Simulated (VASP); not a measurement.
Method: vdW-DF2, VASP's PBE PAW potentials (set 64) (plane waves; VASP 6.6.1).

VASP ran on this input.

POSCAR:
```
Zn
1
    1.3455465523    -2.3305554221    -0.0000000000
    1.3455465523     2.3305554221     0.0000000000
    0.0000000000    -0.0000000000     6.2184050359
Zn
2
Direct
  0.3333330000   0.6666670000   0.2500000000
  0.6666670000   0.3333330000   0.7500000000
```

KPOINTS:
```
k-points along high-symmetry lines
10
Line-mode
Reciprocal
  0.000000   0.000000   0.000000 ! GAMMA
 -0.000000   0.500000   0.000000 ! M

 -0.000000   0.500000   0.000000 ! M
 -0.333333   0.666667   0.000000 ! K

 -0.333333   0.666667   0.000000 ! K
  0.000000   0.000000   0.000000 ! GAMMA

  0.000000   0.000000   0.000000 ! GAMMA
  0.000000   0.000000   0.500000 ! A

  0.000000   0.000000   0.500000 ! A
 -0.000000   0.500000   0.500000 ! L

 -0.000000   0.500000   0.500000 ! L
 -0.333333   0.666667   0.500000 ! H

 -0.333333   0.666667   0.500000 ! H
  0.000000   0.000000   0.500000 ! A

 -0.000000   0.500000   0.500000 ! L
 -0.000000   0.500000   0.000000 ! M

 -0.333333   0.666667   0.500000 ! H
 -0.333333   0.666667   0.000000 ! K
```

INCAR:
```
AGGAC = 0.0
ALGO = Normal
EDIFF = 1E-7
ENCUT = 520
GGA = ML
ICHARG = 11
ISMEAR = 0
LASPH = .TRUE.
LCHARG = .FALSE.
LMAXMIX = 4
LORBIT = 11
LREAL = .FALSE.
LUSE_VDW = .TRUE.
LWAVE = .FALSE.
NELM = 100
PREC = Accurate
SIGMA = 0.05
SYSTEM = Zn
ZAB_VDW = -1.8867
```

POTCAR, in this order: Zn (PBE.64 set). Program: vasp_std. Read from the step before: CHGCAR.

The resulting files:

File OUTCAR:
```
 ion  position               nearest neighbor table
   1  0.333  0.667  0.250-
   2  0.667  0.333  0.750-
  LATTYP: Found a hexagonal cell.
 ALAT       =     2.6910934766
 C/A-ratio  =     2.3107354278
 Subroutine PRICEL returns:
 Original cell was already a primitive cell.
 Subroutine GETGRP returns: Found 24 space group operations
The static configuration has the point symmetry D_3d.
 The point group associated with its full space group is D_6h.
The dynamic configuration has the point symmetry D_3d.
 Subroutine INISYM returns: Found 24 space group operations
   k-points           NKPTS =     90   k-points in BZ     NKDIM =     90   number of bands    NBANDS=     16
   number of dos      NEDOS =    301   number of ions     NIONS =      2
   total plane-waves  NPLWV =  19200
   dimension x,y,z NGX =    20 NGY =   20 NGZ =   48
   dimension x,y,z NGXF=    40 NGYF=   40 NGZF=   96
   ions per type =               2
   PREC   = accura    normal or accurate (medium, high low for compatibility)
   ISTART =      0    job   : 0-new  1-cont  2-samecut
   ICHARG =     11    charge: 1-file 2-atom 10-const
   ISPIN  =      1    spin polarized calculation?
   LNONCOLLINEAR =      F non collinear calculations
   LSORBIT =      F    spin-orbit coupling
   INIWAV =      1    electr: 0-lowe 1-rand  2-diag
   ENCUT  =  520.0 eV  38.22 Ry    6.18 a.u.   5.00  5.00 11.56*2*pi/ulx,y,z
   NELM   =    100;   NELMIN=  2; NELMDL= -5     # of ELM steps
   EDIFF  = 0.1E-06   stopping-criterion for ELM
   LREAL  =      F    real-space projection
   NLSPLINE    = F    spline interpolate recip. space projectors
   LMAXMIX     =    4 max onsite mixed and CHGCAR
   VOSKOWN=      0    Vosko Wilk Nusair interpolation
   EDIFFG = 0.1E-05   stopping-criterion for IOM
   NSW    =      0    number of steps for IOM
   NBLOCK =      1;   KBLOCK =      1    inner block; outer block
   IBRION =     -1    ionic relax: 0-MD 1-quasi-New 2-CG
   NFREE  =      0    steps in history (QN), initial steepest desc. (CG)
   ISIF   =      2    stress and relaxation
   ISYM   =      2    0-nonsym 1-usesym 2-fastsym
...
```

### OSZICAR
```
       N       E                     dE             d eps       ncg     rms          rms(c)
DAV:   1     0.107477207790E+03    0.10748E+03   -0.12890E+04  2888   0.220E+03
DAV:   2     0.976122530507E+01   -0.97716E+02   -0.96069E+02  2976   0.301E+02
DAV:   3     0.614272899401E+01   -0.36185E+01   -0.35935E+01  3520   0.682E+01
DAV:   4     0.612897056876E+01   -0.13758E-01   -0.13757E-01  3304   0.464E+00
DAV:   5     0.612894689052E+01   -0.23678E-04   -0.23678E-04  3504   0.156E-01
DAV:   6     0.612894680418E+01   -0.86345E-07   -0.86535E-07  3336   0.849E-03
   1 F= 0.61289468E+01 E0= 0.61294987E+01  d E =-.110374E-02
```

**OUTCAR**
```
 val. band max:        2.0384342097   @ k =   0.0000   0.5000   0.3889

 cond. band min:       2.0850739297   @ k =   0.0000   0.5000   0.2778



 k-point     1 :       0.0000    0.0000    0.0000
  band No.  band energies     occupation
      1      -7.2941      2.00000
      2      -6.7653      2.00000
      3      -6.0761      2.00000
      4      -5.9430      2.00000
      5      -5.9430      2.00000
      6      -5.9352      2.00000
      7      -5.9352      2.00000
      8      -5.5470      2.00000
      9      -5.5470      2.00000
     10      -5.5119      2.00000
     11      -5.5119      2.00000
     12      -3.6530      2.00000
     13      -1.1879      2.00000
     14       7.6936      0.00000
     15      12.0535      0.00000
     16      19.5206      0.00000

 k-point     2 :       0.0000    0.0556    0.0000
  band No.  band energies     occupation
      1      -7.2074      2.00000
      2      -6.7197      2.00000
      3      -6.0612      2.00000
      4      -5.9529      2.00000
      5      -5.9449      2.00000
      6      -5.9232      2.00000
      7      -5.9156      2.00000
      8      -5.5658      2.00000
      9      -5.5515      2.00000
     10      -5.5423      2.00000
     11      -5.5141      2.00000
     12      -3.6059      2.00000
     13      -1.0729      2.00000
     14       7.7938      0.00000
     15      12.1085      0.00000
     16      18.0771      0.00000

 k-point     3 :       0.0000    0.1111    0.0000
  band No.  band energies     occupation
      1      -6.9581      2.00000
      2      -6.5969      2.00000
      3      -6.0194      2.00000
      4      -5.9752      2.00000
      5      -5.9619      2.00000
      6      -5.8659      2.00000
      7      -5.8587      2.00000
      8      -5.6363      2.00000
      9      -5.6069      2.00000
     10      -5.5643      2.00000
     11      -5.5207      2.00000
     12      -3.4544      2.00000
     13      -0.7382      2.00000
     14       8.0894      0.00000
...
```

The density is held fixed in this step, so its total energy and stress have no physical meaning. The printed band edges aren't a gap: they are only the highest filled and lowest empty levels among the sampled points of the path. Zn is a metal here, as band 13 is filled at Γ and empty at M.

The crystal is elemental Zn in the hcp structure. It was relaxed first with vdW-DF2, which changed the volume by +29 %, mostly by stretching c from 4.95 to 6.22 Å. Real zinc is far less stretched along c, so these bands belong to the functional's own geometry, not to zinc at its measured cell.
